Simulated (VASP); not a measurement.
LaC2, 3 atoms in the cell. It takes space group I4/mmm (No. 139, tetragonal). Conventional cell: a = 3.958 Å, b = 3.958 Å, c = 6.492 Å, α = 90.00°, β = 90.00°, γ = 90.00°. Around La (site symmetry 4/mmm) lie 10 C at 2.64 to 2.86 Å. Around C (site symmetry 4mm) lie 1 C at 1.22 Å. The cell was built by a generator and needn't be a form met in nature.

| Item | Value |
| --- | --- |
| Program | VASP 6.6.1 |
| Task | single point |
| Functional | PBE |
| Potentials or basis | VASP PAW PBE potentials, release 64 (La, C) |
| Cutoff | 520 eV |
| k mesh | 8 × 8 × 8 |
| Occupations | gaussian, width 0.05 eV |
| Spin | no spin polarisation |
| Dipole correction | no |
| Further INCAR settings | ALGO = Normal; EDIFF = 1e-06; NBANDS = 16 |

Potentials or basis: VASP PAW PBE potentials, release 64 (La, C).

Command:

```bash
$ cat potpaw_PBE.64/La/POTCAR potpaw_PBE.64/C/POTCAR > POTCAR
$ mpirun -np 1 vasp_std > vasp.out
```

Hardware: 1 thread of Intel(R) Xeon(R) Platinum 8488C (Sapphire Rapids), on a shared host.

Q: How long does it take, and how much memory?

A: It took 42 s on 1 thread of Intel(R) Xeon(R) Platinum 8488C (Sapphire Rapids), with other jobs on the host, peak memory 0.21 GiB. Counts: scf iterations 14, k points 59.
